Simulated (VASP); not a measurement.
A 63-atom supercell of SiC (zinc blende) holds Cr on the Si site with a neighbouring C vacancy in charge state +1. It is relaxed twice, with the total moment held at 1 and at 3 μB. All values below come from HSE06 screened hybrid, VASP's PBE PAW potentials (set 64) (plane waves; VASP). Run with PREC = Normal, LREAL = Auto, ISYM = 0, NELECT = 259.0, EDIFF = 1E-5, 400 eV cut-off, 1×1×1 Γ-centred mesh, Gaussian smearing of 0.050 eV, potentials Si C Cr_pv.

The cell is charged, with a uniform compensating background. The supercell is sampled at Γ alone, which is coarse: total energies, pressure and levels can be off, energies of defects by several tenths of an eV.

Question: Which spin state lies lower, and by how much?

Answer: The state with 3 μB lies lower, by 0.88 eV.

The cell is a supercell with a defect, built from SiC (zinc blende). The cell's shape and the atoms' positions in each spin state come from PBE relaxations; HSE06 gives the energies at these fixed structures.
